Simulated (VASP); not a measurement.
A convergence study with VASP on Sn (space group no. 141 when undisturbed): a few settings are varied, all else stays as given below, so the limit is that of these other settings. One atom is moved off its site, so that forces are finite.

```
CELL_PARAMETERS angstrom
     -2.92374     2.92374     1.59477
      2.92374    -2.92374     1.59477
      2.92374     2.92374    -1.59477
ATOMIC_POSITIONS crystal
  Sn 0.26568 0.76568 0.50000
  Sn 0.00000 0.00000 0.00000
```

The numbers are results of PBE GGA, VASP's PBE PAW potentials (set 64) (plane waves; VASP 6.6.1), not measurements. The last row used: 300 eV cut-off, 18×18×18 Γ-centred mesh, tetrahedra with Blöchl corrections, potentials Sn_d.

```csv
setting,E (eV/atom),pressure (GPa),largest force (eV/Å),irreducible k-points
5×5×5 mesh,-3.8060,1.96,0.000,27
6×6×6 mesh,-3.8020,1.48,0.038,46
8×8×8 mesh,-3.7960,1.67,0.033,95
9×9×9 mesh,-3.7949,1.65,0.026,125
11×11×11 mesh,-3.7988,1.60,0.020,216
14×14×14 mesh,[?],[?],[?],428
18×18×18 mesh,-3.7975,1.65,0.023,865
```

Question: Fill in the missing entries.

Answer: 
- 14×14×14 mesh, E (eV/atom): -3.7978
- 14×14×14 mesh, pressure (GPa): 1.63
- 14×14×14 mesh, largest force (eV/Å): 0.024

Left out are rungs that failed or repeat a setting and relaxations that didn't move; long series are thinned to 24 rows.

The structure is a typed Sn crystal (space group no. 141). The cell was not relaxed at this level, it is distorted from the ideal structure.
